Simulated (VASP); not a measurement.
# W16F (a cell with a defect) in VASP: single point with PBE+D3(BJ)

Aim: the single point of W16F (a cell with a defect) with PBE+D3(BJ).

Program: VASP 6.6.1. These are calculated values, not measurements. Logs are shortened: lines on timing, memory, paths and dates and some standing lists are left out, and cuts for length are marked.

### 1 The cell of the first run

The cell holds a defect, 17 atoms: a = 6.320 Å, b = 6.320 Å, c = 6.320 Å, α = 90.00°, β = 90.00°, γ = 90.00°.

### 2 Single point, PBE+D3(BJ)

The input, INCAR:

```
SYSTEM = W16F
  PREC = Accurate
  ENCUT = 520
  EDIFF = 1E-6
  ISMEAR = -1
  SIGMA = 0.05
  LREAL = Auto
  LASPH = .True.
  NELM = 100
  ALGO = Normal
  ISIF = 2
  LWAVE = .False.
  LCHARG = .True.
  GGA = PE
  IVDW = 12
  LELF = .True.
  LVHAR = .True.
  NBANDS = 130
```

The input, KPOINTS:

```
Automatic mesh
0
Gamma
  3 3 3
  0 0 0
```

The input, POSCAR:

```
W16F
1.0
    6.3200000000      0.0000000000      0.0000000000
    0.0000000000      6.3200000000      0.0000000000
    0.0000000000      0.0000000000      6.3200000000
W F
16 1
Direct
   -0.0011566456      0.0016343354     -0.0024197785
    0.4997507911      0.0016363924     -0.0024129747
    0.0046162975      0.4955219937      0.0042477848
    0.0342045886      0.0145436709      0.4852330696
    0.2492946203      0.2578479430      0.2419235759
    0.4939590190      0.4955238924      0.0042463608
    0.4643661392      0.0145242089      0.4852379747
    0.7492908228      0.2523905063      0.2473677215
   -0.0011681962      0.5021854430      0.4981289557
    0.2492905063      0.7494381329      0.2473696203
    0.2492931962      0.2524077532      0.7503256329
    0.4997642405      0.5021757911      0.4981259494
    0.7492870253      0.7483300633      0.2430571203
    0.7492860759      0.2567082278      0.7514435127
    0.2492947785      0.7470272152      0.7527283228
    0.7492912975      0.7116863924      0.7880813291
    0.7492933544     -0.0686134494      0.5683818038
```

Potentials or basis: VASP PAW PBE potentials, release 64 (W_sv, F).

The run is started by

```bash
cat potpaw_PBE.64/W_sv/POTCAR potpaw_PBE.64/F/POTCAR > POTCAR
mpirun -np 1 vasp_std > vasp.out
```

OUTCAR:

```text
SYSTEM = W16F
   PREC = Accurate
   ENCUT = 520
   EDIFF = 1E-6
   ISMEAR = -1
   LREAL = Auto
   LASPH = .True.
   NELM = 100
   ISIF = 2
   GGA = PE
   IVDW = 12
 IVDW          = 12

 ion  position               nearest neighbor table
   1  0.999  0.002  0.998-  13 2.73  11 2.73  15 2.74   8 2.74  14 2.74   5 2.74  10 2.75  16 2.76
                             4 3.09   3 3.12   2 3.15   2 3.17   3 3.20   4 3.25
   2  0.500  0.002  0.998-  13 2.73  11 2.73  15 2.74   8 2.74  14 2.74   5 2.74  10 2.75  16 2.76
                             7 3.09   6 3.12   1 3.15   1 3.17   6 3.20   7 3.25
   3  0.005  0.496  0.004-  16 2.52   5 2.63   8 2.71  10 2.71  11 2.71  13 2.73  14 2.73  15 2.73
                             6 3.09   9 3.12   1 3.12   1 3.20   9 3.20   6 3.23
   4  0.034  0.015  0.485-  17 1.95   5 2.56  11 2.63  10 2.63   7 2.72  15 2.75   8 2.79  14 2.90
                            13 2.90   9 3.09   1 3.09   1 3.25   9 3.25  16 3.25
   5  0.249  0.258  0.242-   4 2.56   7 2.56   6 2.63   3 2.63  12 2.74   2 2.74   9 2.74   1 2.74
                            10 3.11  11 3.11   8 3.16   8 3.16  11 3.21  10 3.21
   6  0.494  0.496  0.004-  16 2.52   5 2.63   8 2.71  11 2.71  10 2.71  13 2.73  14 2.73  15 2.73
                             3 3.09  12 3.12   2 3.12   2 3.20  12 3.20   3 3.23
   7  0.464  0.015  0.485-  17 1.95   5 2.56  10 2.63  11 2.63   4 2.72  15 2.75   8 2.79  13 2.90
                            14 2.90   2 3.09  12 3.09   2 3.25  12 3.25  16 3.25
   8  0.749  0.252  0.247-   3 2.71   6 2.71  12 2.74   2 2.74   1 2.74   9 2.74   4 2.79   7 2.79
                            14 3.13  13 3.13   5 3.16   5 3.16  13 3.19  14 3.19
   9  0.999  0.502  0.498-  14 2.73  10 2.73  15 2.74   8 2.74  13 2.74   5 2.74  11 2.75  16 2.76
                             4 3.09   3 3.12  12 3.15  12 3.17   3 3.20   4 3.25
  10  0.249  0.749  0.247-   7 2.63   4 2.63   6 2.71   3 2.71   9 2.73  12 2.73   1 2.75   2 2.75
                             5 3.11  15 3.13  13 3.16  13 3.16  15 3.19   5 3.21
  11  0.249  0.252  0.750-   7 2.63   4 2.63   6 2.71   3 2.71   1 2.73   2 2.73   9 2.75  12 2.75
                             5 3.11  15 3.13  14 3.16  14 3.16  15 3.19   5 3.21
  12  0.500  0.502  0.498-  14 2.73  10 2.73  15 2.74   8 2.74  13 2.74   5 2.74  11 2.75  16 2.76
                             7 3.09   6 3.12   9 3.15   9 3.17   6 3.20   7 3.25
  13  0.749  0.748  0.243-  17 2.36   6 2.73   3 2.73   2 2.73   1 2.73  12 2.74   9 2.74  16 2.88
                             7 2.90   4 2.90   8 3.13  10 3.16  10 3.16   8 3.19  16 3.45
  14  0.749  0.257  0.751-  17 2.36   6 2.73   3 2.73  12 2.73   9 2.73   2 2.74   1 2.74  16 2.88
                             4 2.90   7 2.90   8 3.13  11 3.16  11 3.16   8 3.19  16 3.45
  15  0.249  0.747  0.753-   6 2.73   3 2.73   9 2.74   1 2.74  12 2.74   2 2.74   7 2.75   4 2.75
                            11 3.13  10 3.13  16 3.18  16 3.18  10 3.19  11 3.19
  16  0.749  0.712  0.788-  17 1.96   3 2.52   6 2.52  12 2.76   9 2.76   2 2.76   1 2.76  13 2.88
                            14 2.88  15 3.18  15 3.18   7 3.25   4 3.25  14 3.45  13 3.45
  17  0.749  0.931  0.568-   4 1.95   7 1.95  16 1.96  14 2.36  13 2.36

  LATTYP: Found a simple cubic cell.
 ALAT       =     6.3200000000

  Lattice vectors:

 A1 = (   6.3200000000,   0.0000000000,   0.0000000000)
 A2 = (   0.0000000000,   6.3200000000,   0.0000000000)
 A3 = (   0.0000000000,   0.0000000000,   6.3200000000)

Analysis of symmetry for initial positions (statically):
=====================================================================
 Subroutine PRICEL returns:
 Original cell was already a primitive cell.

 Routine SETGRP: Setting up the symmetry group for a
 simple cubic supercell.

 Subroutine GETGRP returns: Found  1 space group operations
 (whereof  1 operations were pure point group operations)
 out of a pool of 48 trial point group operations.

The static configuration has the point symmetry C_1 .

Analysis of symmetry for dynamics (positions and initial velocities):
=====================================================================
 Subroutine PRICEL returns:
 Original cell was already a primitive cell.

 Routine SETGRP: Setting up the symmetry group for a
 simple cubic supercell.

 Subroutine GETGRP returns: Found  1 space group operations
 (whereof  1 operations were pure point group operations)
 out of a pool of 48 trial point group operations.

The dynamic configuration has the point symmetry C_1 .

 Subroutine INISYM returns: Found  1 space group operations
 (whereof  1 operations are pure point group operations),
 and found     1 'primitive' translations

----------------------------------------------------------------------------------------

                                     Primitive cell

  volume of cell :     252.4360

  direct lattice vectors                    reciprocal lattice vectors
     6.320000000  0.000000000  0.000000000     0.158227848  0.000000000  0.000000000
[... 68 lines left out ...]

 Found     14 irreducible k-points:

 Following reciprocal coordinates:
            Coordinates               Weight
  0.000000  0.000000  0.000000      1.000000
  0.333333  0.000000  0.000000      2.000000
  0.000000  0.333333  0.000000      2.000000
  0.000000  0.000000  0.333333      2.000000
  0.333333  0.333333  0.000000      2.000000
  0.000000  0.333333  0.333333      2.000000
  0.333333  0.000000  0.333333      2.000000
 -0.333333  0.333333  0.000000      2.000000
 -0.333333  0.000000  0.333333      2.000000
  0.000000 -0.333333  0.333333      2.000000
  0.333333  0.333333  0.333333      2.000000
 -0.333333  0.333333  0.333333      2.000000
 -0.333333 -0.333333  0.333333      2.000000
  0.333333 -0.333333  0.333333      2.000000
   k-points           NKPTS =     14   k-points in BZ     NKDIM =     14   number of bands    NBANDS=    130
   number of dos      NEDOS =    301   number of ions     NIONS =     17
   total plane-waves  NPLWV = 110592
   dimension x,y,z NGX =    48 NGY =   48 NGZ =   48
   dimension x,y,z NGXF=    96 NGYF=   96 NGZF=   96
   ions per type =              16   1
   NGX,Y,Z   is equivalent  to a cutoff of  12.63, 12.63, 12.63 a.u.
   NGXF,Y,Z  is equivalent  to a cutoff of  25.25, 25.25, 25.25 a.u.
 SYSTEM =  W16F
   PREC   = accura    normal or accurate (medium, high low for compatibility)
   ISTART =      0    job   : 0-new  1-cont  2-samecut
   ICHARG =      2    charge: 1-file 2-atom 10-const
   ISPIN  =      1    spin polarized calculation?
   LNONCOLLINEAR =      F non collinear calculations
   LSORBIT =      F    spin-orbit coupling
   LASPH  =      T    aspherical Exc in radial PAW
   ENCUT  =  520.0 eV  38.22 Ry    6.18 a.u.  11.75 11.75 11.75*2*pi/ulx,y,z
   NELM   =    100;   NELMIN=  2; NELMDL= -5     # of ELM steps
   EDIFF  = 0.1E-05   stopping-criterion for ELM
   LREAL  =      T    real-space projection
   EDIFFG = 0.1E-04   stopping-criterion for IOM
   NSW    =      0    number of steps for IOM
   IBRION =     -1    ionic relax: 0-MD 1-quasi-New 2-CG
   NFREE  =      0    steps in history (QN), initial steepest desc. (CG)
   ISIF   =      2    stress and relaxation
   ISYM   =      2    0-nonsym 1-usesym 2-fastsym
   POTIM  = 0.5000    time-step for ionic-motion
   TEBEG  =    0.0;   TEEND  =   0.0 temperature during run
   PSTRESS=    0.0 pullay stress
   NELECT =     231.0000    total number of electrons
   NUPDOWN=      -1.0000    fix difference up-down
   EMIN   =  10.00;   EMAX   =-10.00  energy-range for DOS
   EFERMI =   0.00;   METHOD = LEGACY
   ISMEAR =    -1;   SIGMA  =   0.05  broadening in eV -4-tet -1-fermi 0-gaus
   EFERMI_NEDOS =   21; number of points for ismear=-14 and -15
   IALGO  =     38    algorithm
   IMIX   =      4    mixing-type and parameters
     AMIX     =   0.40;   BMIX     =  1.00
     AMIX_MAG =   1.60;   BMIX_MAG =  1.00
  volume/ion in A,a.u.               =      14.85       100.21
  Fermi-wavevector in a.u.,A,eV,Ry     =   1.589382  3.003497 34.370175  2.526137
  Thomas-Fermi vector in A             =   2.688240
   LORBIT       =      0    0 simple, 1 ext, 2 COOP (PROOUT), +10 PAW based schemes
   GGA     = PE    functional components
   LHFCALC =     F    Hartree Fock is set to
   AEXX    =    0.0000 exact exchange contribution
   IVDW    =    12    specifies the selected vdW correction
   LEPSILON=     F    determine dielectric tensor
   LRPA    =     F    only Hartree local field effects (RPA)
 non-spin polarized calculation
  energy-cutoff  :      520.00
  volume of cell :      252.44
 maximum number of plane-waves:      6859
   NGX = 23   NGY = 23   NGZ = 23

 number of electron     231.0000006 magnetization

 Free energy of the ion-electron system (eV)
  ---------------------------------------------------
  ext. energy  EPLUGINS =         0.00000000
  ---------------------------------------------------
  free energy    TOTEN  =      -204.62754761 eV

  energy without entropy =     -204.54132622  energy(sigma->0) =     -204.58443692

 E-fermi :  11.8630     XC(G=0): -13.7702

 val. band max:       11.8528220283   @ k =   0.3333   0.3333   0.0000
 cond. band min:      11.8869354642   @ k =   0.0000   0.3333   0.3333
 fundamental gap:      0.0341134359
 Fermi energy:        11.8629937660

 k-point     1 :       0.0000    0.0000    0.0000
  band No.  band energies     occupation
      1     -62.3837      2.00000
      2     -62.3397      2.00000
      3     -62.3196      2.00000
      4     -62.3069      2.00000
      5     -62.3043      2.00000
      6     -62.1798      2.00000
[... 1809 lines left out ...]
    126      13.6318      0.00000
    127      13.8407      0.00000
 [bands above 127 left out]

------------------------ aborting loop because EDIFF is reached ----------------------------------------

 Edisp (eV)  -11.47220

 E8    (eV) :    -5.8400

  FORCE on cell =-STRESS in cart. coord.  units (eV):
  Direction    XX          YY          ZZ          XY          YZ          ZX
  --------------------------------------------------------------------------------------
  -------------------------------------------------------------------------------------
  Total      29.16939    20.99357    20.99320    -0.00039    -7.13543     0.00135
  in kB     185.13421   133.24340   133.24106    -0.00246   -45.28762     0.00856
  external pressure =      150.54 kB  Pullay stress =        0.00 kB

 VOLUME and BASIS-vectors are now :
 -----------------------------------------------------------------------------
  energy-cutoff  :      520.00
  volume of cell :      252.44
      direct lattice vectors                 reciprocal lattice vectors
     6.320000000  0.000000000  0.000000000     0.158227848  0.000000000  0.000000000
     0.000000000  6.320000000  0.000000000     0.000000000  0.158227848  0.000000000
     0.000000000  0.000000000  6.320000000     0.000000000  0.000000000  0.158227848

 POSITION                                       TOTAL-FORCE (eV/Angst)
 -----------------------------------------------------------------------------------
      6.31269      0.01033      6.30471        -0.002408      0.003316     -0.000262
      3.15842      0.01034      6.30475         0.002907      0.003112     -0.000569
      0.02918      3.13170      0.02685         0.003846     -0.009089      0.008160
      0.21617      0.09192      3.06667         0.166451      0.045892     -0.046310
      1.57554      1.62960      1.52896        -0.000520      0.002585     -0.002268
      3.12182      3.13171      0.02684        -0.002983     -0.008959      0.008181
[... 9 lines left out ...]
      4.73552      4.49786      4.98067         0.000342     -0.097909      0.097730
      4.73553      5.88636      3.59217        -0.002137      0.026676     -0.027219
 -----------------------------------------------------------------------------------
    total drift:                                0.000426      0.000631      0.001158

  FREE ENERGIE OF THE ION-ELECTRON SYSTEM (eV)
  ---------------------------------------------------
  free  energy   TOTEN  =      -216.0997450964 eV

  energy  without entropy=     -216.0135237012  energy(sigma->0) =     -216.05663440
```

It took 19 min on 1 thread of Intel Xeon 8259CL, shared host; peak memory 0.5 GiB.

Results:

```yaml
Free_energy: -216.0997 eV
Pressure: 15.1 GPa
Largest_force: 0.179 eV/Å
Band_gap_on_the_k_mesh: zero (an odd number of electrons rules out a gap without spin polarisation)
Dispersion_energy_per_atom: -0.675 eV
```

Forces in eV/Å, atoms in the order of the input:
```
W   -0.002  0.003  0.000
W    0.003  0.003 -0.001
W    0.004 -0.009  0.008
W    0.166  0.046 -0.046
W   -0.001  0.003 -0.002
W   -0.003 -0.009  0.008
W   -0.164  0.046 -0.046
W    0.000 -0.015  0.016
W   -0.001  0.001 -0.002
W   -0.001 -0.009 -0.011
W   -0.001  0.009  0.010
W    0.001  0.001 -0.002
W    0.001 -0.009 -0.015
W    0.000  0.014  0.008
W   -0.001 -0.003  0.004
W    0.000 -0.098  0.098
F   -0.002  0.027 -0.027
```

Stress tensor (GPa, compression positive):
```
18.51  0.00  0.00
 0.00 13.32 -4.53
 0.00 -4.53 13.32
```

Caveat: spin-orbit coupling is left out, which moves the levels of the heavy elements.

The gap in the log of VASP goes by the Fermi energy; the results here count the filled bands.